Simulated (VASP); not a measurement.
# Sb on the Te site in Ge2Sb2Te5, part 2 of 9

Wanted: what Sb on the Te site costs in Ge2Sb2Te5 and how the lattice relaxes round it. The start is a computed cell from the Materials Project.

VASP 6.6.1, plane waves and PAW; the level of theory is named at each step.

So far. Step 2 (Relaxing the host crystal): The run ended after 29 ionic steps, 0.086 eV below its first step, once forces and stress met EDIFFG = -0.03.

## 3. The host's dielectric tensor, for the charge correction

This step: PBE; plane waves and PAW (Te, Sb, Ge) (VASP 6.6.1).

Charged cells interact with their images through the host's screening, so the correction needs its dielectric constant.

The input, INCAR:

```
SYSTEM = Ge2Sb2Te5
PREC = Accurate
ENCUT = 300
EDIFF = 1E-08
NELM = 120
ISMEAR = 0
SIGMA = 0.05
LREAL = .FALSE.
ALGO = Normal
GGA = PE
NBANDS = 33
LWAVE = .FALSE.
LCHARG = .FALSE.
KPAR = 4
LASPH = .TRUE.
LEPSILON = .TRUE.
IBRION = 8
NSW = 1
```

The input, POSCAR:

```
Ge2Sb2Te5
1.0
    4.2763419598      0.0000000000      0.0000000000
   -2.1381709799      3.7034207724      0.0000000000
    0.0000000000      0.0000000000     17.4155252126
Te Sb Ge
5 2 2
Direct
    0.6666666667      0.3333333333      0.4070019122
    0.3333333333      0.6666666667      0.5929980878
    0.3333333333      0.6666666667      0.1941118308
    0.6666666667      0.3333333333      0.8058881692
    0.0000000000      0.0000000000      0.0000000000
    0.0000000000      0.0000000000      0.3113282304
    0.0000000000      0.0000000000      0.6886717696
    0.6666666667      0.3333333333      0.0995643206
    0.3333333333      0.6666666667      0.9004356794
```

The input, KPOINTS:

```
Automatic mesh
0
Gamma
6 6 2
0 0 0
```

Potentials, in the order of the species: Te, Sb and Ge (PBE family, release 64).

Started as:

```
$ mpirun -np 4 vasp_std
```

The program printed:

```text
[banner, memory and clock lines left out]
running    4 mpi-ranks, on    1 nodes
 distrk:  each k-point on    1 cores,    4 groups
 distr:  one band on    1 cores,    1 groups

 POSCAR found type information on POSCAR TeSbGe
 POSCAR found :  3 types and       9 ions
 LDA part: xc-table for (Slater+PW92), standard interpolation
 POSCAR, INCAR and KPOINTS ok, starting setup
 FFT: planning ... GRIDC
 FFT: planning ... GRID_SOFT
 FFT: planning ... GRID
 WAVECAR not read
 entering main loop
       N       E                     dE             d eps       ncg     rms          rms(c)
DAV:   1     0.158160451122E+03    0.15816E+03   -0.12091E+04   924   0.739E+02
DAV:   2    -0.206714963976E+02   -0.17883E+03   -0.16950E+03  1211   0.146E+02
DAV:   3    -0.338711461620E+02   -0.13200E+02   -0.12886E+02  1134   0.415E+01
DAV:   4    -0.342103863690E+02   -0.33924E+00   -0.33775E+00  1222   0.739E+00
DAV:   5    -0.342172373005E+02   -0.68509E-02   -0.68371E-02  1198   0.100E+00    0.107E+01
DAV:   6    -0.339895810102E+02    0.22766E+00   -0.30212E-01  1283   0.506E+00    0.675E+00
DAV:   7    -0.341798024550E+02   -0.19022E+00   -0.34783E-01  1204   0.593E+00    0.321E+00
DAV:   8    -0.339770023525E+02    0.20280E+00   -0.19965E-01  1222   0.486E+00    0.590E-01
DAV:   9    -0.339786089962E+02   -0.16066E-02   -0.92735E-02  1013   0.127E+00    0.600E-01
DAV:  10    -0.339785653401E+02    0.43656E-04   -0.74434E-03  1234   0.332E-01    0.486E-01
DAV:  11    -0.339784430154E+02    0.12232E-03   -0.44897E-04  1118   0.936E-02    0.388E-01
DAV:  12    -0.339784206546E+02    0.22361E-04   -0.19127E-03  1239   0.164E-01    0.204E-01
DAV:  13    -0.339784100705E+02    0.10584E-04   -0.38374E-04  1120   0.796E-02    0.143E-01
DAV:  14    -0.339784083274E+02    0.17431E-05   -0.23445E-05  1160   0.185E-02    0.135E-01
DAV:  15    -0.339784012844E+02    0.70430E-05   -0.92893E-06  1264   0.124E-02    0.118E-01
DAV:  16    -0.339783779020E+02    0.23382E-04   -0.10869E-04  1035   0.357E-02    0.344E-02
DAV:  17    -0.339783778001E+02    0.10187E-06   -0.13973E-05  1026   0.139E-02    0.237E-02
DAV:  18    -0.339783761097E+02    0.16905E-05   -0.23974E-06  1257   0.582E-03    0.184E-02
DAV:  19    -0.339783748647E+02    0.12450E-05   -0.73829E-06  1132   0.883E-03    0.690E-03
DAV:  20    -0.339783746465E+02    0.21817E-06   -0.16565E-06  1115   0.446E-03    0.706E-03
DAV:  21    -0.339783746502E+02   -0.36698E-08   -0.50719E-08   985   0.914E-04
   1 F= -.33978375E+02 E0= -.33978375E+02  d E =-.105182E-11
 Linear response reoptimize wavefunctions to high precision
DAV:   1    -0.339783746517E+02   -0.15170E-08   -0.14479E-09   573   0.182E-04
DAV:   2    -0.339783746517E+02   -0.37744E-10   -0.37052E-10   513   0.893E-05
 Linear response G [H, r] |phi>, progress :
  Direction:   1
       N       E                     dE             d eps       ncg     rms
RMM:   1    -0.240835683518E+03   -0.24084E+03    0.76982E+02  2359   0.852E+01
RMM:   2    -0.205411712682E+03    0.35424E+02   -0.45135E+01  1513   0.255E+01
RMM:   3    -0.206095041147E+03   -0.68333E+00   -0.12512E+00  1558   0.456E+00
RMM:   4    -0.206107427581E+03   -0.12386E-01   -0.97341E-02  1621   0.825E-01
RMM:   5    -0.206105351011E+03    0.20766E-02   -0.22121E-02  1631   0.194E-01
RMM:   6    -0.206104236608E+03    0.11144E-02   -0.72029E-03  1683   0.482E-02
RMM:   7    -0.206103842321E+03    0.39429E-03   -0.30356E-03  1697   0.134E-02
RMM:   8    -0.206103715550E+03    0.12677E-03   -0.15192E-03  1732   0.457E-03
RMM:   9    -0.206103623000E+03    0.92549E-04    0.12460E-03  1798   0.232E-03
RMM:  10    -0.206103562445E+03    0.60555E-04   -0.87014E-05  1714   0.169E-03
RMM:  11    -0.206103661456E+03   -0.99011E-04   -0.12574E-03  1541   0.155E-03
RMM:  12    -0.206103528453E+03    0.13300E-03    0.21911E-04  1343   0.151E-03
RMM:  13    -0.206103650471E+03   -0.12202E-03   -0.73845E-04  1300   0.151E-03
RMM:  14    -0.206103528296E+03    0.12217E-03    0.84394E-04  1251   0.151E-03
 Linear response G [H, r] |phi>, progress :
  Direction:   2
       N       E                     dE             d eps       ncg     rms
RMM:   1    -0.263346337556E+03   -0.26335E+03    0.67796E+02  2344   0.861E+01
RMM:   2    -0.232422130135E+03    0.30924E+02   -0.45652E+01  1505   0.261E+01
RMM:   3    -0.233517747563E+03   -0.10956E+01   -0.12927E+00  1552   0.457E+00
RMM:   4    -0.233555142356E+03   -0.37395E-01   -0.94969E-02  1621   0.829E-01
RMM:   5    -0.233553817871E+03    0.13245E-02   -0.18374E-02  1626   0.189E-01
RMM:   6    -0.233552902513E+03    0.91536E-03   -0.51006E-03  1671   0.465E-02
RMM:   7    -0.233552539599E+03    0.36291E-03   -0.13303E-03  1703   0.129E-02
RMM:   8    -0.233552429390E+03    0.11021E-03   -0.10960E-03  1741   0.456E-03
RMM:   9    -0.233552424230E+03    0.51599E-05   -0.18451E-04  1803   0.249E-03
RMM:  10    -0.233552371820E+03    0.52410E-04   -0.43845E-05  1742   0.188E-03
RMM:  11    -0.233552404355E+03   -0.32535E-04    0.14344E-04  1564   0.176E-03
RMM:  12    -0.233552375141E+03    0.29214E-04    0.83316E-04  1393   0.172E-03
RMM:  13    -0.233552430070E+03   -0.54928E-04   -0.71595E-04  1349   0.172E-03
 Linear response G [H, r] |phi>, progress :
  Direction:   3
       N       E                     dE             d eps       ncg     rms
RMM:   1    -0.280348868927E+03   -0.28035E+03    0.62570E+02  2336   0.877E+01
RMM:   2    -0.223156290418E+03    0.57193E+02   -0.54278E+01  1517   0.267E+01
RMM:   3    -0.223736818230E+03   -0.58053E+00   -0.16187E+00  1552   0.495E+00
RMM:   4    -0.223751874176E+03   -0.15056E-01   -0.68627E-02  1593   0.889E-01
RMM:   5    -0.223752584724E+03   -0.71055E-03   -0.50547E-03  1621   0.213E-01
RMM:   6    -0.223752581162E+03    0.35616E-05   -0.21495E-04  1657   0.541E-02
RMM:   7    -0.223752600564E+03   -0.19402E-04   -0.13195E-04  1686   0.154E-02
RMM:   8    -0.223752594759E+03    0.58053E-05    0.10813E-03  1702   0.522E-03
RMM:   9    -0.223752595488E+03   -0.72939E-06    0.11157E-04  1733   0.247E-03
RMM:  10    -0.223752596088E+03   -0.59966E-06    0.54183E-07  1678   0.168E-03
RMM:  11    -0.223752596345E+03   -0.25710E-06    0.81479E-05  1507   0.148E-03
RMM:  12    -0.223752596312E+03    0.33054E-07    0.61804E-05  1343   0.143E-03
RMM:  13    -0.223752596080E+03    0.23191E-06    0.21440E-04  1293   0.142E-03
RMM:  14    -0.223752595771E+03    0.30872E-06    0.13266E-04  1268   0.142E-03
 Linear response to external field (no local field effect), progress :
  Direction:   1
       N       E                     dE             d eps       ncg     rms          rms(c)
RMM:   1    -0.326988258631E+02   -0.32699E+02   -0.25220E+02  1846   0.754E+00
[...]
RMM:   7    -0.447219279190E-01   -0.88796E-06    0.98484E-08  3124   0.262E-04    0.161E-04
RMM:   8    -0.447221675316E-01   -0.23961E-06    0.22178E-08  3069   0.915E-05    0.101E-04
RMM:   9    -0.447222942456E-01   -0.12671E-06   -0.11445E-08  3008   0.818E-05    0.122E-05
RMM:  10    -0.447222945335E-01   -0.28786E-09    0.48110E-08  3208   0.198E-05    0.681E-06
 first order change of Fermi-energy   0.25981E-04
 force on displaced ion       5 direction 1 :  -2.720  -0.000   0.000
 Born effective charge ion    5 direction 1 :  -7.813   0.000   0.000
 Linear response progress:
  Degree of freedom:   6/ 10
       N       E                     dE             d eps       ncg     rms          rms(c)
RMM:   1    -0.688147638451E-01   -0.68815E-01    0.58167E-02  2056   0.706E-01
RMM:   2    -0.676009655491E-01    0.12138E-02   -0.26235E-03  1502   0.186E-01    0.638E-02
RMM:   3    -0.674599082224E-01    0.14106E-03   -0.43780E-04  1574   0.513E-02    0.565E-02
RMM:   4    -0.674030512903E-01    0.56857E-04   -0.43688E-05  1461   0.164E-02    0.298E-02
RMM:   5    -0.673842082679E-01    0.18843E-04   -0.58137E-06  1554   0.920E-03    0.691E-03
RMM:   6    -0.673825872281E-01    0.16210E-05   -0.51358E-07  1576   0.266E-03    0.186E-03
RMM:   7    -0.673844679749E-01   -0.18807E-05   -0.14992E-07  1616   0.792E-04    0.103E-03
RMM:   8    -0.673859710555E-01   -0.15031E-05   -0.18305E-07  1552   0.461E-04    0.198E-04
RMM:   9    -0.673859950184E-01   -0.23963E-07    0.10080E-08  1677   0.114E-04    0.945E-05
RMM:  10    -0.673859494611E-01    0.45557E-07   -0.43314E-08  1588   0.562E-05    0.428E-05
RMM:  11    -0.673858142316E-01    0.13523E-06   -0.15954E-08  1557   0.525E-05    0.141E-05
RMM:  12    -0.673858341278E-01   -0.19896E-07   -0.21786E-08  1699   0.155E-05    0.467E-06
RMM:  13    -0.673858414587E-01   -0.73310E-08    0.23343E-08  1646   0.872E-06    0.179E-06
 first order change of Fermi-energy   0.48434E-04
 force on displaced ion       5 direction 3 :  -0.000   0.000  -4.517
 Born effective charge ion    5 direction 3 :   0.000   0.000  -3.164
 Linear response progress:
  Degree of freedom:   7/ 10
       N       E                     dE             d eps       ncg     rms          rms(c)
RMM:   1    -0.235727061288E-01   -0.23573E-01    0.18843E-02  4953   0.765E-01
RMM:   2    -0.223079988032E-01    0.12647E-02   -0.18910E-03  4164   0.166E-01    0.692E-02
RMM:   3    -0.221464679567E-01    0.16153E-03   -0.82289E-05  4386   0.359E-02    0.399E-02
RMM:   4    -0.219866991602E-01    0.15977E-03   -0.48898E-05  4200   0.238E-02    0.607E-03
RMM:   5    -0.219806456305E-01    0.60535E-05   -0.13007E-06  4577   0.554E-03    0.217E-03
RMM:   6    -0.219857083121E-01   -0.50627E-05   -0.33852E-07  4214   0.213E-03    0.635E-04
RMM:   7    -0.219870859559E-01   -0.13776E-05    0.16985E-07  4752   0.553E-04    0.242E-04
RMM:   8    -0.219869784952E-01    0.10746E-06    0.63325E-08  4567   0.231E-04    0.534E-05
RMM:   9    -0.219869655664E-01    0.12929E-07    0.12315E-07  4899   0.605E-05    0.229E-05
RMM:  10    -0.219869822827E-01   -0.16716E-07    0.79311E-08  4697   0.236E-05    0.142E-05
RMM:  11    -0.219869913015E-01   -0.90188E-08    0.23059E-08  4796   0.148E-05    0.536E-06
 first order change of Fermi-energy  -0.11129E-04
 force on displaced ion       6 direction 1 :  -2.516  -0.001  -0.000
 Born effective charge ion    6 direction 1 :   8.597  -0.001   0.000
 Linear response progress:
  Degree of freedom:   8/ 10
       N       E                     dE             d eps       ncg     rms          rms(c)
RMM:   1    -0.379404023692E-01   -0.37940E-01    0.44757E-02  1715   0.796E-01
RMM:   2    -0.370034082678E-01    0.93699E-03   -0.24588E-03  1457   0.184E-01    0.125E-01
RMM:   3    -0.366300415018E-01    0.37337E-03   -0.86530E-04  1570   0.688E-02    0.109E-01
RMM:   4    -0.363595516178E-01    0.27049E-03   -0.14804E-04  1486   0.305E-02    0.685E-02
RMM:   5    -0.362228135390E-01    0.13674E-03   -0.14718E-05  1550   0.208E-02    0.217E-02
RMM:   6    -0.361940240366E-01    0.28790E-04    0.20840E-06  1575   0.833E-03    0.704E-03
RMM:   7    -0.361954503473E-01   -0.14263E-05   -0.18504E-07  1560   0.229E-03    0.500E-03
RMM:   8    -0.362006112604E-01   -0.51609E-05   -0.36888E-06  1492   0.242E-03    0.897E-04
RMM:   9    -0.362002260373E-01    0.38522E-06    0.44695E-08  1607   0.490E-04    0.268E-04
RMM:  10    -0.361997010429E-01    0.52499E-06    0.35396E-08  1580   0.292E-04    0.119E-04
RMM:  11    -0.361996742037E-01    0.26839E-07   -0.15570E-07  1600   0.175E-04    0.347E-05
RMM:  12    -0.361997092643E-01   -0.35061E-07   -0.71194E-08  1644   0.565E-05    0.125E-05
RMM:  13    -0.361997335374E-01   -0.24273E-07    0.11721E-08  1695   0.166E-05    0.475E-06
RMM:  14    -0.361997398343E-01   -0.62969E-08   -0.84915E-08  1617   0.871E-06    0.158E-06
 first order change of Fermi-energy  -0.14119E+00
 force on displaced ion       6 direction 3 :   0.000  -0.000  -7.892
 Born effective charge ion    6 direction 3 :   0.000   0.000   2.988
 Linear response progress:
  Degree of freedom:   9/ 10
       N       E                     dE             d eps       ncg     rms          rms(c)
RMM:   1    -0.207373400793E-01   -0.20737E-01    0.17800E-02  5640   0.509E-01
RMM:   2    -0.195402209083E-01    0.11971E-02   -0.16099E-03  4234   0.135E-01    0.632E-02
RMM:   3    -0.194307385282E-01    0.10948E-03   -0.80605E-05  4486   0.265E-02    0.359E-02
RMM:   4    -0.193318135324E-01    0.98925E-04   -0.27512E-05  4381   0.170E-02    0.466E-03
RMM:   5    -0.193346486678E-01   -0.28351E-05   -0.14408E-06  4625   0.381E-03    0.138E-03
RMM:   6    -0.193438146472E-01   -0.91660E-05   -0.30514E-07  4283   0.158E-03    0.328E-04
RMM:   7    -0.193433128039E-01    0.50184E-06    0.40026E-08  4797   0.350E-04    0.135E-04
RMM:   8    -0.193430956307E-01    0.21717E-06   -0.45898E-08  4694   0.966E-05    0.883E-05
RMM:   9    -0.193429458535E-01    0.14978E-06    0.32914E-09  4623   0.852E-05    0.186E-05
RMM:  10    -0.193429749222E-01   -0.29069E-07    0.21543E-10  4894   0.230E-05    0.103E-05
RMM:  11    -0.193429988655E-01   -0.23943E-07    0.31850E-09  4810   0.106E-05    0.428E-06
RMM:  12    -0.193429901464E-01    0.87191E-08    0.26921E-09  4780   0.894E-06    0.861E-07
 first order change of Fermi-energy  -0.44109E-05
 force on displaced ion       8 direction 1 :  -1.529  -0.001   0.000
 Born effective charge ion    8 direction 1 :   8.199   0.001  -0.000
 Linear response progress:
  Degree of freedom:  10/ 10
       N       E                     dE             d eps       ncg     rms          rms(c)
RMM:   1    -0.300849492348E-01   -0.30085E-01    0.29999E-02  2117   0.521E-01
RMM:   2    -0.290035826280E-01    0.10814E-02   -0.16691E-03  1482   0.140E-01    0.990E-02
RMM:   3    -0.286565995358E-01    0.34698E-03   -0.68539E-04  1635   0.550E-02    0.100E-01
RMM:   4    -0.285906092160E-01    0.65990E-04   -0.12965E-04  1468   0.217E-02    0.611E-02
RMM:   5    -0.285610984064E-01    0.29511E-04   -0.28537E-05  1546   0.141E-02    0.266E-02
RMM:   6    -0.285385359062E-01    0.22563E-04   -0.40606E-05  1592   0.868E-03    0.533E-03
RMM:   7    -0.285372290475E-01    0.13069E-05   -0.51328E-06  1541   0.219E-03    0.266E-03
RMM:   8    -0.285391853225E-01   -0.19563E-05    0.99926E-07  1598   0.111E-03    0.106E-03
RMM:   9    -0.285399526454E-01   -0.76732E-06    0.11073E-06  1588   0.541E-04    0.149E-04
RMM:  10    -0.285396207873E-01    0.33186E-06    0.15709E-07  1624   0.181E-04    0.569E-05
RMM:  11    -0.285395615183E-01    0.59269E-07    0.63806E-08  1619   0.892E-05    0.182E-05
RMM:  12    -0.285396223061E-01   -0.60788E-07    0.11592E-07  1694   0.269E-05    0.567E-06
RMM:  13    -0.285396322874E-01   -0.99813E-08    0.10841E-07  1670   0.109E-05    0.215E-06
RMM:  14    -0.285396382347E-01   -0.59474E-08    0.89116E-08  1648   0.551E-06    0.946E-07
 first order change of Fermi-energy   0.22986E+00
 force on displaced ion       8 direction 3 :   0.000  -0.000  -4.811
 Born effective charge ion    8 direction 3 :   0.000  -0.000   3.177
 Born effective charges drift removed
 Linear response finished
```

The job ended after 10 min (4 MPI ranks of AMD EPYC 9R45, shared host; peak memory 2.5 GiB).

[end of part 2 of 9]

[Lines on the potential files, build, host, timing and source positions are cut from VASP's logs without a mark.]

[Logs are printed without paths, hosts, clocks, repeated set-up lines and the standing remarks that a program may print on its own settings, such as how far it seeks lower states.]

[Hosts, paths, dates, database ids (printed as entryN), source tags and the programs' standing remarks are cut or masked in the printed files.]

[In band tables of VASP the shares of atoms and orbitals are scaled to a sum of 1 inside the atoms' spheres.]

[Runs that stopped without an error message from VASP are left out.]
